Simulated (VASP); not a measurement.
OSZICAR of a VASP run on Cu3N (space group Pm-3m):

### OSZICAR
```
       N       E                     dE             d eps       ncg     rms          rms(c)
DAV:   1    -0.207043701468E+02   -0.20704E+02   -0.20343E+00   653   0.402E+01    0.339E+00
DAV:   2    -0.204476440561E+02    0.25673E+00   -0.17012E+00   537   0.340E+01    0.547E-01
DAV:   3    -0.204842685850E+02   -0.36625E-01   -0.77551E-02   680   0.422E+00    0.490E-01
DAV:   4    -0.204792275878E+02    0.50410E-02   -0.36052E-02   502   0.513E+00    0.218E-01
DAV:   5    -0.204794897659E+02   -0.26218E-03   -0.28073E-03   673   0.885E-01    0.133E-01
DAV:   6    -0.204793185219E+02    0.17124E-03   -0.65912E-04   680   0.611E-01    0.687E-02
DAV:   7    -0.204792861346E+02    0.32387E-04   -0.19018E-04   657   0.263E-01    0.366E-02
DAV:   8    -0.204792736659E+02    0.12469E-04   -0.18049E-05   525   0.990E-02    0.228E-02
DAV:   9    -0.204792689743E+02    0.46916E-05   -0.73767E-06   574   0.311E-02    0.139E-02
DAV:  10    -0.204792677553E+02    0.12190E-05   -0.89580E-07   272   0.125E-02    0.856E-03
DAV:  11    -0.204792671525E+02    0.60284E-06   -0.79579E-07   293   0.142E-02
   1 F= -.20479267E+02 E0= -.20479267E+02  d E =-.181872E-12
       N       E                     dE             ncg
```

Task: Which electronic solver shows in the log?

Result: It is blocked Davidson (ALGO = Normal, or the opening steps of other solvers). The INCAR had ALGO = Normal.

Task: Can the final energy be trusted as converged?

Result: Self-consistency was reached. It stopped with EDIFF = 1E-6, NELM = 60 (HSE06 screened hybrid, plane waves, VASP's PBE PAW potentials (set 64)).

The structure comes from a computed database's Cu3N entry (Pm-3m); how it stands against other phases isn't given here. It was relaxed first. The cell's shape comes from a PBE relaxation.
